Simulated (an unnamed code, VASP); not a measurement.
## PbI2 (1T-PbI2 monolayer) in two plane-wave programs

One calculation is typed for both programs; each brings its own data sets and cutoff. How far apart do they land?

Calculated with the unnamed code; plane waves, with VASP 6.6.1 beside it; band structure at PBE with D3(BJ), spin-orbit coupling, single point at PBE with D3(BJ) and band structure at PBE with D3(BJ).

**1. The structure**

The cell holds 3 atoms: 1 Pb and 2 I. Cell: a = 4.535 Å, b = 4.535 Å, c = 22.000 Å, α = 90.0°, β = 90.0°, γ = 120.0°. Vacuum lies along c.

As a file:

```cif
data_structure
_symmetry_space_group_name_H-M 'P 1'
_symmetry_Int_Tables_number 1
_cell_length_a 4.5353
_cell_length_b 4.5353
_cell_length_c 22.0000
_cell_angle_alpha 90.000
_cell_angle_beta 90.000
_cell_angle_gamma 120.000
_cell_volume 391.89
loop_
_atom_site_label
_atom_site_type_symbol
_atom_site_fract_x
_atom_site_fract_y
_atom_site_fract_z
_atom_site_occupancy
Pb1 Pb 0.00000 0.00000 0.50000 1
I2 I 0.33333 0.66667 0.41341 1
I3 I 0.66667 0.33333 0.58659 1
```

**2. The unnamed code: band structure, PBE with D3(BJ), spin-orbit coupling**

The unnamed code runs on its fully relativistic PAW (standard-fr) files.

The same path points are solved in both programs, so levels can be compared one by one.

Contents of input.yaml:

```yaml
crystal:
  lattice:
    - [4.5353167544, 0.0, 0.0]
    - [-2.2676583772, 3.9276995235, 0.0]
    - [0.0, 0.0, 22.0]
  atoms:
    - { symbol: Pb, position: [0.0, 0.0, 0.5] }
    - { symbol: I, position: [0.3333333333, 0.6666666667, 0.4134121225] }
    - { symbol: I, position: [0.6666666667, 0.3333333333, 0.5865878775] }
hamiltonian:
  xc: pbe
  pseudopotentials: { kind: paw_fr }
  dispersion: d3bj
magnetization:
  noncollinear: true
  spin_orbit: true
kpoints:
  mp_grid: { grid: [9, 9, 1] }
  band_path:
    path:
      - [0.0, 0.0, 0.0]
      - [0.03846, 0.0, 0.0]
      - [0.07692, 0.0, 0.0]
      - [0.15385, 0.0, 0.0]
      - [0.19231, 0.0, 0.0]
      - [0.26923, 0.0, 0.0]
      - [0.30769, 0.0, 0.0]
      - [0.34615, 0.0, 0.0]
      - [0.42308, 0.0, 0.0]
      - [0.46154, 0.0, 0.0]
      - [0.5, 0.0, 0.0]
      - [0.48718, 0.02564, 0.0]
      - [0.47436, 0.05128, 0.0]
      - [0.44872, 0.10256, 0.0]
      - [0.4359, 0.12821, 0.0]
      - [0.41026, 0.17949, 0.0]
      - [0.39744, 0.20513, 0.0]
      - [0.37179, 0.25641, 0.0]
      - [0.35897, 0.28205, 0.0]
      - [0.34615, 0.30769, 0.0]
      - [0.33333, 0.33333, 0.0]
      - [0.30769, 0.30769, 0.0]
      - [0.25641, 0.25641, 0.0]
      - [0.23077, 0.23077, 0.0]
      - [0.20513, 0.20513, 0.0]
      - [0.15385, 0.15385, 0.0]
      - [0.12821, 0.12821, 0.0]
      - [0.10256, 0.10256, 0.0]
      - [0.07692, 0.07692, 0.0]
      - [0.05128, 0.05128, 0.0]
      - [0.0, 0.0, 0.0]
    npoints: 1
scf:
  occupations: { method: gaussian, width: 0.03 }
  n_extra_bands: 14
efield:
  axis: 3
  dipole_correction: true
  ramp_width: 0.04
output:
  forces: true
  eigenvalues: true
```

Command:

```
$ dft run input.yaml --threads 4 --pin off --max-ram 9216MiB --backend cpu --events-out ev --progress --plain --runs-dir out
```

Numbers of over 12 decimals in the logs are rounded to 6 here.

Output:

```text
scf.n_extra_bands = 14 over 48 filled bands (N_el = 48.0): the run solves 62 bands
Engine: dft, aarch64-unknown-linux-gnu
Pseudopotentials: kind: paw_fr
Pseudopotential: Pb, paw_fr, valence charge 14, recommended cutoff 420 eV (normal), Pb.paw#standard-fr
Pseudopotential: I, paw_fr, valence charge 17, recommended cutoff 420 eV (normal), I.paw#standard-fr
Functional definition: PBE
  parameter kappa = 0.804
  parameter beta = 0.066725
  exchange = pbe_x(kappa = kappa, mu = beta*pi^2/3)
  correlation = pbe_c(beta = beta)
non-collinear run that drives no moment, with spin-orbit: no starting moment large enough to seed its density (crystal.atoms[].spin), no starting occupations that ask for one, no magnetisation constraint and no magnetic field, so the semilocal B_xc is pinned to zero
Crystal: 3 atoms, lattice volume = 391.894 Å³
Basis set: ecut = 420 eV, 7663 PW (Γ), exchange–correlation on 64×64×300 points (8 copies of the dense FFT grid, shifted against one another)
Bands: 62, of which v1, the nominal top of the filled ones, is band 48 counted from 1 (47 counted from 0)
Symmetry: 6 space group operations + 6 with time reversal
k-points: 12 of 81 (time reversal used)
Projection manifold: j_resolved (fully-relativistic pseudo-atomic orbitals)
Non-local potential: Pb, projectors of the file, l = 0: 2, l = 1: 4, l = 2: 4, l = 3: 4
Non-local potential: I, projectors of the file, l = 0: 2, l = 1: 4, l = 2: 4, l = 3: 4
PAW form: soft (Blöchl's): semilocal exchange-correlation on the pseudo side does not see the compensation charge
PAW one-centre angular grid: Pb, 590 points (default); XC on 96 Gauss nodes
PAW one-centre angular grid: I, 590 points (default); XC on 96 Gauss nodes
Initial density: superposition of atomic densities (neutral atoms: chi_scale 0, normalization atom)
Initial wavefunctions: pseudopotential atomic-orbital guess
Functional: x = pbe(κ = 0.804, μ = 0.219515), c = pbe(β = 0.066725)
iter 1 solved again at ethr=1.40e-3 eV; its pass at ethr=3.10e-3 eV (dr2=6.73e-1 eV) is discarded
SCF iter   1: F=—  HF=-26979.608653 eV  |F-HF|=—  |Δ(HF+E_count)|=         —  Δρ=7.86e-3  dr2=6.79e-1  dr2_m=0.00e0 (ungated)  ethr=1.40e-3  |M|=0.00e0 ∫|m|=0.00e0 μB  |m|>n=0.0e0 m-floor=0.0e0 τ_xc=0.0e0  β_m=0.30  p=0.000 e·Å  D=3.56e-14 V/Å  ΔV_dip=-0.00 eV  dr2_dipole=1.03e-11  V_vac-E_F(+/−)=5.24/5.24 eV  ⟨swp⟩=4.0  Hψ=5671  notcnv=0
efield: sawtooth ramp at fractional position 0.9800 (placed from the atoms, in the widest stretch of the axis that holds none; the zero of the levels goes with the place), width 0.0400; the density the first Hamiltonian is built on has a dipole p = 0.000 e·Å; the dipole correction subtracts the counter field D = 3.56e-14 V/Å, which shifts the + side's vacuum level by -0.00 eV against the − side's; the planar-averaged density in the ramp window peaks in size at 5.9e-6 e/Å³
preconditioner: auto → Resta (q_TF=auto, 1.923 Å⁻¹)  ε∞=1.5  [insulator: Δε(μ)=2.197 eV  Ē_g=13.694 eV  σ=0.030 eV  W_gap=1.00  n_scr=54 (ndim 8)  ℏωp=9.9 eV  f_vac=0.664  D(μ)=0.00/eV (n_scr^D=0)  ε∞_Penn≈1.5  vacuum switching on, ρ_ref=1.4e-2 e/Å³]
spin=Noncollinear: Resta preconditioning applied to the charge; magnetization (m_x, m_y, m_z) channels mix plain (no charge-response kernel on spin).
SCF iter   2: F=—  HF=-26979.460413 eV  |F-HF|=—  |Δ(HF+E_count)|=   1.48e-1  Δρ=4.49e-3  dr2=1.27e-1  dr2_m=0.00e0 (ungated)  ethr=1.40e-3  |M|=0.00e0 ∫|m|=0.00e0 μB  |m|>n=0.0e0 m-floor=0.0e0 τ_xc=0.0e0  β_m=0.40  p=-0.000 e·Å  D=-7.27e-7 V/Å  ΔV_dip=0.00 eV  dr2_dipole=1.11e-9  V_vac-E_F(+/−)=5.41/5.41 eV  ⟨swp⟩=3.3  Hψ=1086  notcnv=0  defer=4
SCF iter   3: F=—  HF=-26979.445426 eV  |F-HF|=—  |Δ(HF+E_count)|=   1.50e-2  Δρ=2.04e-3  dr2=1.31e-2  dr2_m=0.00e0 (ungated)  ethr=2.65e-4  |M|=0.00e0 ∫|m|=0.00e0 μB  |m|>n=0.0e0 m-floor=0.0e0 τ_xc=0.0e0  β_m=0.54  p=0.000 e·Å  D=1.36e-5 V/Å  ΔV_dip=-0.00 eV  dr2_dipole=1.04e-8  V_vac-E_F(+/−)=5.32/5.32 eV  ⟨swp⟩=3.0  Hψ=1158  notcnv=0  defer=90
SCF iter   4: F=—  HF=-26979.448817 eV  |F-HF|=—  |Δ(HF+E_count)|=   3.39e-3  Δρ=6.42e-4  dr2=1.22e-3  dr2_m=0.00e0 (ungated)  ethr=2.74e-5  |M|=0.00e0 ∫|m|=0.00e0 μB  |m|>n=0.0e0 m-floor=0.0e0 τ_xc=0.0e0  β_m=0.60  p=-0.000 e·Å  D=-4.72e-5 V/Å  ΔV_dip=0.00 eV  dr2_dipole=1.68e-7  V_vac-E_F(+/−)=5.26/5.26 eV  ⟨swp⟩=3.2  Hψ=1326  notcnv=0  defer=92
SCF iter   5: F=—  HF=-26979.449429 eV  |F-HF|=—  |Δ(HF+E_count)|=   6.12e-4  Δρ=1.24e-4  dr2=4.54e-5  dr2_m=0.00e0 (ungated)  ethr=2.54e-6  |M|=0.00e0 ∫|m|=0.00e0 μB  |m|>n=0.0e0 m-floor=0.0e0 τ_xc=0.0e0  β_m=0.71  p=0.000 e·Å  D=1.59e-4 V/Å  ΔV_dip=-0.00 eV  dr2_dipole=2.00e-6  V_vac-E_F(+/−)=5.25/5.25 eV  ⟨swp⟩=2.0  Hψ=830  notcnv=0  defer=92
SCF iter   6: F=—  HF=-26979.449534 eV  |F-HF|=—  |Δ(HF+E_count)|=   1.05e-4  Δρ=5.60e-5  dr2=1.34e-4  dr2_m=0.00e0 (ungated)  ethr=9.45e-8  |M|=0.00e0 ∫|m|=0.00e0 μB  |m|>n=0.0e0 m-floor=0.0e0 τ_xc=0.0e0  β_m=0.71  p=-0.002 e·Å  D=-7.13e-4 V/Å  ΔV_dip=0.02 eV  dr2_dipole=4.01e-5  V_vac-E_F(+/−)=5.26/5.25 eV  ⟨swp⟩=2.0  Hψ=964  notcnv=0  defer=92
SCF iter   7: F=—  HF=-26979.449515 eV  |F-HF|=—  |Δ(HF+E_count)|=   1.90e-5  Δρ=1.27e-5  dr2=2.18e-6  dr2_m=0.00e0 (ungated)  ethr=9.45e-8  |M|=0.00e0 ∫|m|=0.00e0 μB  |m|>n=0.0e0 m-floor=0.0e0 τ_xc=0.0e0  β_m=0.73  p=0.000 e·Å  D=7.78e-5 V/Å  ΔV_dip=-0.00 eV  dr2_dipole=4.68e-7  V_vac-E_F(+/−)=5.25/5.25 eV  ⟨swp⟩=2.2  Hψ=824  notcnv=0  defer=92
SCF iter   8: F=-26979.449515 eV  HF=-26979.449515 eV  |F-HF|=4.90e-8  |Δ(HF+E_count)|=   4.88e-7  Δρ=3.65e-6  dr2=4.74e-8  dr2_m=0.00e0 (ungated)  ethr=2.08e-10  |M|=0.00e0 ∫|m|=0.00e0 μB  |m|>n=0.0e0 m-floor=0.0e0 τ_xc=0.0e0  p=0.000 e·Å  D=2.63e-6 V/Å  ΔV_dip=-0.00 eV  dr2_dipole=5.60e-10  V_vac-E_F(+/−)=5.25/5.25 eV  ⟨swp⟩=14.2  Hψ=4817  notcnv=0
SCF 1 converged in 8 iterations: F = -26979.449515 eV  dr2 = 4.74e-8
  greatest PAW one-centre occupation: 0.998 electrons in one spin orbital (limit 2), on the I atom at site 2 (counted from 0), in its partial waves of l = 2
NSCF: frozen V_eff on 31 k-points
efield: sawtooth ramp at fractional position 0.9800 (kept from the solve that this one continues, or follows in the run), width 0.0400; the density the first Hamiltonian is built on has a dipole p = 0.000 e·Å; the dipole correction subtracts the counter field D = 2.63e-6 V/Å, which shifts the + side's vacuum level by -0.00 eV against the − side's; the planar-averaged density in the ramp window peaks in size at 5.9e-6 e/Å³
SCF converged after 8 iterations
Magnetization: |M| = 0.0000 μB,  M = (+0.0000, +0.0000, +0.0000) μB
Absolute magnetization: 0.0000 μB (∫|m|)
  site 0: m = (+0.0000, +0.0000, +0.0000) μB, |m| = 0.0000 μB  (R = 1.34 Å)
  site 1: m = (+0.0000, +0.0000, +0.0000) μB, |m| = 0.0000 μB  (R = 1.34 Å)
  site 2: m = (+0.0000, +0.0000, +0.0000) μB, |m| = 0.0000 μB  (R = 1.34 Å)
Free energy (F): -26979.449515 eV
Harris-Foulkes:  -26979.449515 eV  (|F-HF|=4.90e-8)
Internal energy: -26979.449515 eV  (E = F + TS)
E sigma→0 (E₀):  -26979.449515 eV
Fermi energy:    -1.672514 eV
Dipole field:    D = -0.000020 V/Å  (p = -0.000044 e·Å, saw-weighted, corrected)
Work function:   Φ+ = 5.2533 eV   Φ− = 5.2529 eV
Levels:          The Fermi level and band energies are counted from a zero that moves with the ramp; work functions are not
--- Per-component energies (eV) ---
  E_band       = -1234.028954
  E_kinetic    = 664.676070
  E_local      = -28486.226788  (includes V_loc(G=0)·N_el)
  E_nonlocal   = 170.191700
  E_hartree    = 13985.284818
  E_xc         = -477.026619
  E_vxc        = -389.344575  (∫ρ·V_xc dr)
  E_paw        = -20081.498857  (= ΣΔE_a)
  E_vpaw       = -1163.904657  (= ΣTr[D̂ρ^β])
  E_aug_tail   = 0.000036  (compensation charges beyond the density's cutoff)
  E_efield     = 0.000000  (sawtooth field / dipole correction)
  E_vefield    = 0.000000  (∫n·V_field dr)
  E_ewald      = 7245.806262
  E_disp       = -0.656137  (pairwise vdW)
  E_smearing   = -0.000000  (= −TS)
  E_closure    = -0.000000  (closes the sum)
  Σ components = -26979.449515   (vs F -26979.449515, Δ=0.00e0)
--- Forces (eV/Å), atoms counted from 1 ---
  atom   1  Pb    -0.00000000     0.00000000    -0.00002026
  atom   2  I     -0.00000000    -0.00000000    -0.05237778
  atom   3  I      0.00000000     0.00000000     0.05240497
  max |Σ_I F_I| component: 6.92e-6 eV/Å
--- Band table (eV; the first three rows and the last of 12) ---
  k-point 0: bands = [... 44 lower, -2.9078, -2.9078, -2.8198, -2.8198, -0.7627, -0.7627, 0.7006, 0.7006, ... 10 higher]
  k-point 1: bands = [... 44 lower, -3.0970, -3.0970, -2.6167, -2.6167, -0.4834, -0.4834, 0.8772, 0.8772, ... 10 higher]
  k-point 2: bands = [... 44 lower, -3.1606, -3.1606, -2.6408, -2.6408, -0.1272, -0.1272, 1.1668, 1.1668, ... 10 higher]
  k-point 11: bands = [... 44 lower, -3.6076, -3.6076, -2.8182, -2.8182, 0.5417, 0.5417, 1.4557, 1.4557, ... 10 higher]
```

Wall time 71 s (4 threads of Arm Neoverse V1, shared host); peak memory 2 GiB.

(Part 1 of 2 ends here.)

[Lines on the potential files, build, host, timing and source positions are cut from VASP's logs without a mark.]

[Logs are printed without paths, hosts, clocks, repeated set-up lines and the standing remarks that a program may print on its own settings, such as how far it seeks lower states.]

[Hosts, paths, dates, database ids (printed as entryN), source tags and the programs' standing remarks are cut or masked in the printed files.]
